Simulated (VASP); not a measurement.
Method: MS2 meta-GGA, VASP's PBE PAW potentials (set 64) (plane waves; VASP).

VASP ran on this input.

**INCAR**
```
LCHARG=.FALSE.
ISIF=3   # ions, shape and volume
ENCUT=520
LREAL=.FALSE.   # projection in real space or not
NSW=60   # most ionic steps
LWAVE=.FALSE.
IBRION=2
METAGGA=MS2
SYSTEM=ZrS2
EDIFF=1E-6
ISMEAR=0   # Gaussian
SIGMA=0.05   # width (eV)
NELM=100   # most electronic steps
LMIXTAU=.TRUE.
LASPH=.TRUE.
ALGO=Normal
LMAXMIX=4
PREC=Accurate
EDIFFG=-0.02
```

File POSCAR:
```
ZrS2
1
    1.8372574437    -3.1822232614     0.0000000000
    1.8372574437     3.1822232614     0.0000000000
    0.0000000000     0.0000000000     6.1693488078
Zr S
1 2
Direct
  0.0000000000   0.0000000000   0.0000000000
  0.3333330000   0.6666670000   0.2342034906
  0.6666670000   0.3333330000   0.7657965094
```

**KPOINTS**
```
K-points
0
gamma
  6 6 4
0 0 0
```

POTCAR, in this order: Zr_sv S (PBE.64 set). Program: vasp_std.

What VASP printed:

OSZICAR:
```
       N       E                     dE             d eps       ncg     rms          rms(c)
DAV:   1     0.130905282000E+03    0.13091E+03   -0.11322E+04   768   0.130E+03
DAV:   2    -0.524127072992E+02   -0.18332E+03   -0.18011E+03  1032   0.308E+02
DAV:   3    -0.706868464583E+02   -0.18274E+02   -0.17740E+02  1456   0.727E+01
DAV:   4    -0.715036226815E+02   -0.81678E+00   -0.79651E+00   832   0.164E+01
DAV:   5    -0.715384261349E+02   -0.34803E-01   -0.34769E-01  1232   0.289E+00    0.608E+01
DAV:   6    -0.451803164711E+02    0.26358E+02   -0.32401E+02   784   0.743E+01    0.303E+01
DAV:   7    -0.357722254698E+02    0.94081E+01   -0.21870E+01  1104   0.431E+01    0.186E+01
DAV:   8    -0.404631998624E+02   -0.46910E+01   -0.20036E+01  1104   0.311E+01    0.164E+01
DAV:   9    -0.407082112541E+02   -0.24501E+00   -0.25994E+00  1112   0.108E+01    0.105E+01
DAV:  10    -0.390653712239E+02    0.16428E+01   -0.10347E+00  1040   0.949E+00    0.779E+00
DAV:  11    -0.294854656220E+02    0.95799E+01   -0.79600E+00   776   0.282E+01    0.311E+00
DAV:  12    -0.290399720999E+02    0.44549E+00   -0.57089E+00   768   0.257E+01    0.391E+00
DAV:  13    -0.309690644892E+02   -0.19291E+01   -0.23717E+00  1136   0.135E+01    0.481E+00
DAV:  14    -0.305159821849E+02    0.45308E+00   -0.31969E-01   896   0.688E+00    0.447E+00
DAV:  15    -0.304524511492E+02    0.63531E-01   -0.10667E-01  1024   0.382E+00    0.427E+00
DAV:  16    -0.308565761023E+02   -0.40412E+00   -0.27328E-01   776   0.708E+00    0.451E+00
DAV:  17    -0.309603035784E+02   -0.10373E+00   -0.14505E-01  1200   0.220E+00    0.467E+00
DAV:  18    -0.309254180722E+02    0.34886E-01   -0.16099E-02  1176   0.108E+00    0.405E+00
DAV:  19    -0.309261283853E+02   -0.71031E-03   -0.77937E-03   904   0.847E-01    0.378E+00
DAV:  20    -0.308743438009E+02    0.51785E-01   -0.83860E-02  1040   0.215E+00    0.241E+00
DAV:  21    -0.308682814169E+02    0.60624E-02   -0.34192E-02   920   0.158E+00    0.150E+00
DAV:  22    -0.308820494647E+02   -0.13768E-01   -0.61390E-02   952   0.161E+00    0.955E-01
DAV:  23    -0.308916670241E+02   -0.96176E-02   -0.13268E-02   984   0.921E-01    0.103E+00
DAV:  24    -0.308927479460E+02   -0.10809E-02   -0.53801E-04  1088   0.170E-01    0.107E+00
DAV:  25    -0.308929227117E+02   -0.17477E-03   -0.84215E-04  1016   0.306E-01    0.101E+00
DAV:  26    -0.308901747690E+02    0.27479E-02   -0.72500E-03  1080   0.658E-01    0.758E-01
DAV:  27    -0.308872850091E+02    0.28898E-02   -0.69306E-03  1144   0.687E-01    0.497E-01
DAV:  28    -0.308865009619E+02    0.78405E-03   -0.65685E-04   968   0.267E-01    0.404E-01
DAV:  29    -0.308862806068E+02    0.22036E-03   -0.10156E-04  1176   0.106E-01    0.386E-01
DAV:  30    -0.308861304816E+02    0.15013E-03   -0.10174E-03  1048   0.271E-01    0.352E-01
DAV:  31    -0.308858867454E+02    0.24374E-03   -0.16705E-03   944   0.323E-01    0.282E-01
DAV:  32    -0.308857332850E+02    0.15346E-03   -0.27498E-04  1144   0.165E-01    0.195E-01
DAV:  33    -0.308856989639E+02    0.34321E-04   -0.72651E-05   936   0.883E-02    0.129E-01
DAV:  34    -0.308856839917E+02    0.14972E-04   -0.41468E-05  1096   0.650E-02    0.903E-02
DAV:  35    -0.308856656198E+02    0.18372E-04   -0.59616E-05  1096   0.786E-02    0.562E-02
DAV:  36    -0.308856708301E+02   -0.52103E-05   -0.37172E-05   952   0.630E-02    0.410E-02
DAV:  37    -0.308856688548E+02    0.19753E-05   -0.13341E-05   952   0.365E-02    0.216E-02
DAV:  38    -0.308856711178E+02   -0.22631E-05   -0.12570E-06   512   0.145E-02    0.162E-02
DAV:  39    -0.308856699039E+02    0.12140E-05   -0.30918E-06   720   0.157E-02    0.756E-03
DAV:  40    -0.308856708514E+02   -0.94754E-06   -0.36477E-07   400   0.627E-03
   1 F= -.30885671E+02 E0= -.30885671E+02  d E =-.308857E+02
```

### OUTCAR
```
------------------------ aborting loop because EDIFF is reached ----------------------------------------
  FORCE on cell =-STRESS in cart. coord.  units (eV):
  Direction    XX          YY          ZZ          XY          YZ          ZX
  --------------------------------------------------------------------------------------
  Total        0.0467598      0.0467598      0.0020467     -0.0000000      0.0000000      0.0000000
  in kB        1.0385165      1.0385165      0.0454571     -0.0000000      0.0000000      0.0000000
  external PRESSURE =       0.7074967 kB  Pullay stress =       0.0000000 kB
  volume of cell :       72.14
      direct lattice vectors                 reciprocal lattice vectors
     1.837257444 -3.182223261  0.000000000     0.272144768 -0.157122854  0.000000000
     1.837257444  3.182223261  0.000000000     0.272144768  0.157122854  0.000000000
     0.000000000  0.000000000  6.169348808     0.000000000  0.000000000  0.162091662
 POSITION                                       TOTAL-FORCE (eV/Angst)
 -----------------------------------------------------------------------------------
      0.00000      0.00000      0.00000        -0.000000      0.000000      0.000000
      1.83726      1.06074      1.44488         0.000000      0.000000     -0.010102
      1.83726     -1.06074      4.72447        -0.000000     -0.000000      0.010102
 -----------------------------------------------------------------------------------
    total drift:                               -0.000000      0.000000      0.000000
  FREE ENERGIE OF THE ION-ELECTRON SYSTEM (eV)
  ---------------------------------------------------
  free  energy   TOTEN  =       -30.8856708514 eV

  energy  without entropy=      -30.8856708514  energy(sigma->0) =      -30.88567085

 reached required accuracy - stopping structural energy minimisation
```
(Selected blocks of OUTCAR.)

The compound is ZrS2 in the 1T layered structure. It was relaxed first, which changed the volume by +7 %. The start is the result of an earlier pass.
